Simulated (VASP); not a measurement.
All values below come from LDA (Ceperley-Alder, Perdew-Zunger), VASP's LDA PAW potentials (set 64) (plane waves; VASP).

The input files of a VASP run:

### KPOINTS
```
Automatic mesh
0
Gamma
6 6 6
0 0 0
```

### INCAR
```
SYSTEM = TlBr
PREC = Accurate
ENCUT = 400
EDIFF = 1E-6
NELM = 100
ALGO = Normal
LREAL = .FALSE.
LASPH = .TRUE.
ISMEAR = 0
SIGMA = 0.05
LMAXMIX = 4
LWAVE = .FALSE.
LCHARG = .FALSE.
IBRION = 2
ISIF = 3
NSW = 60
EDIFFG = -0.01
```

**POSCAR**
```
TlBr
1
    3.8425127754    -0.0000000000    -0.0000000000
    0.0000000000     3.8425127754    -0.0000000000
   -0.0000000000     0.0000000000     3.8425127754
Tl Br
1 1
Direct
  0.0000000000   0.0000000000   0.0000000000
  0.5000000000   0.5000000000   0.5000000000
```

POTCAR, in this order: Tl_d Br (LDA.64 set). Program: vasp_std.

What VASP printed:

File OUTCAR:
```
 ion  position               nearest neighbor table
   1  0.000  0.000  0.000-   2 3.33   2 3.33   2 3.33   2 3.33   2 3.33   2 3.33   2 3.33   2 3.33
  LATTYP: Found a simple cubic cell.
 ALAT       =     3.8425127754
 Subroutine PRICEL returns:
 Original cell was already a primitive cell.
 Subroutine GETGRP returns: Found 48 space group operations
The static configuration has the point symmetry O_h .
The dynamic configuration has the point symmetry O_h .
 Subroutine INISYM returns: Found 48 space group operations
 Subroutine IBZKPT returns following result:
 Found     20 irreducible k-points:

 Following reciprocal coordinates:
            Coordinates               Weight
  0.000000  0.000000  0.000000      1.000000
  0.166667  0.000000  0.000000      6.000000
  0.333333  0.000000  0.000000      6.000000
  0.500000  0.000000  0.000000      3.000000
  0.166667  0.166667  0.000000     12.000000
  0.333333  0.166667  0.000000     24.000000
  0.500000  0.166667  0.000000     12.000000
  0.333333  0.333333  0.000000     12.000000
  0.500000  0.333333  0.000000     12.000000
  0.500000  0.500000  0.000000      3.000000
  0.166667  0.166667  0.166667      8.000000
  0.333333  0.166667  0.166667     24.000000
  0.500000  0.166667  0.166667     12.000000
  0.333333  0.333333  0.166667     24.000000
  0.500000  0.333333  0.166667     24.000000
  0.500000  0.500000  0.166667      6.000000
  0.333333  0.333333  0.333333      8.000000
  0.500000  0.333333  0.333333     12.000000
  0.500000  0.500000  0.333333      6.000000
  0.500000  0.500000  0.500000      1.000000
   k-points           NKPTS =     20   k-points in BZ     NKDIM =     20   number of bands    NBANDS=     14
   number of dos      NEDOS =    301   number of ions     NIONS =      2
   total plane-waves  NPLWV =  21952
   dimension x,y,z NGX =    28 NGY =   28 NGZ =   28
   dimension x,y,z NGXF=    56 NGYF=   56 NGZF=   56
...
```

OSZICAR:
```
       N       E                     dE             d eps       ncg     rms          rms(c)
DAV:   1     0.801935221030E+02    0.80194E+02   -0.88723E+03   600   0.102E+03
DAV:   2    -0.405055557469E+01   -0.84244E+02   -0.81959E+02   728   0.220E+02
DAV:   3    -0.673132538647E+01   -0.26808E+01   -0.26770E+01   608   0.367E+01
DAV:   4    -0.674451384107E+01   -0.13188E-01   -0.13188E-01   674   0.320E+00
DAV:   5    -0.674463708747E+01   -0.12325E-03   -0.12325E-03   620   0.294E-01    0.358E+00
DAV:   6    -0.657546514270E+01    0.16917E+00   -0.30514E-01   616   0.336E+00    0.223E+00
DAV:   7    -0.655721143126E+01    0.18254E-01   -0.85177E-02   584   0.156E+00    0.103E+00
DAV:   8    -0.655551747170E+01    0.16940E-02   -0.10898E-02   590   0.760E-01    0.131E-01
DAV:   9    -0.655533635353E+01    0.18112E-03   -0.77004E-04   644   0.192E-01    0.455E-02
DAV:  10    -0.655535595582E+01   -0.19602E-04   -0.10350E-04   596   0.638E-02    0.134E-02
DAV:  11    -0.655535164315E+01    0.43127E-05   -0.22092E-05   584   0.338E-02    0.527E-03
DAV:  12    -0.655535180700E+01   -0.16385E-06   -0.12630E-06   420   0.805E-03
   1 F= -.65553518E+01 E0= -.65553518E+01  d E =-.655535E+01
```

File OUTCAR:
```
------------------------ aborting loop because EDIFF is reached ----------------------------------------
  FORCE on cell =-STRESS in cart. coord.  units (eV):
  Direction    XX          YY          ZZ          XY          YZ          ZX
  --------------------------------------------------------------------------------------
  Total       -0.0189152     -0.0189152     -0.0189152      0.0000000     -0.0000000      0.0000000
  in kB       -0.5341661     -0.5341661     -0.5341661      0.0000000     -0.0000000      0.0000000
  external PRESSURE =      -0.5341661 kB  Pullay stress =       0.0000000 kB
  volume of cell :       56.73
      direct lattice vectors                 reciprocal lattice vectors
     3.842512775  0.000000000  0.000000000     0.260246370  0.000000000  0.000000000
     0.000000000  3.842512775  0.000000000     0.000000000  0.260246370  0.000000000
     0.000000000  0.000000000  3.842512775     0.000000000  0.000000000  0.260246370
  FREE ENERGIE OF THE ION-ELECTRON SYSTEM (eV)
  ---------------------------------------------------
  free  energy   TOTEN  =        -6.5553518070 eV

  energy  without entropy=       -6.5553518070  energy(sigma->0) =       -6.55535181

 reached required accuracy - stopping structural energy minimisation
```
(Selected blocks of OUTCAR.)

File OUTCAR:
```
 val. band max:        3.4602529066   @ k =   0.5000   0.0000   0.0000

 cond. band min:       4.8087896787   @ k =   0.5000   0.0000   0.0000


 Fermi energy:         3.6803815498

 k-point     1 :       0.0000    0.0000    0.0000
  band No.  band energies     occupation
      1     -10.9864      2.00000
      2      -6.9149      2.00000
      3      -6.9149      2.00000
      4      -6.6713      2.00000
      5      -6.6713      2.00000
      6      -6.6713      2.00000
      7      -1.6041      2.00000
      8       1.6418      2.00000
      9       1.6418      2.00000
     10       1.6418      2.00000
     11       9.9807      0.00000
     12       9.9807      0.00000
     13      10.8853      0.00000
     14      10.8853      0.00000

 k-point     2 :       0.1667    0.0000    0.0000
  band No.  band energies     occupation
      1     -10.9066      2.00000
      2      -6.9107      2.00000
      3      -6.8700      2.00000
      4      -6.6948      2.00000
      5      -6.6948      2.00000
      6      -6.6692      2.00000
      7      -1.9607      2.00000
      8       1.7896      2.00000
      9       1.7896      2.00000
     10       1.8840      2.00000
     11       8.5949      0.00000
     12      10.1412      0.00000
     13      10.3883      0.00000
     14      10.3883      0.00000

 k-point     3 :       0.3333    0.0000    0.0000
  band No.  band energies     occupation
      1     -10.7360      2.00000
      2      -6.9022      2.00000
      3      -6.7862      2.00000
      4      -6.7411      2.00000
      5      -6.7411      2.00000
      6      -6.6651      2.00000
      7      -2.6026      2.00000
      8       2.1139      2.00000
      9       2.1139      2.00000
     10       2.6137      2.00000
     11       6.2704      0.00000
     12       9.4416      0.00000
     13       9.4416      0.00000
     14      10.5624      0.00000

 k-point     4 :       0.5000    0.0000    0.0000
  band No.  band energies     occupation
...
```

Unless said otherwise, spin-orbit coupling is left out, though it shifts the bands of the heavy elements here.

The compound is TlBr in the CsCl type structure. It was relaxed first, which changed the volume by -11 %. The start is the result of an earlier pass.
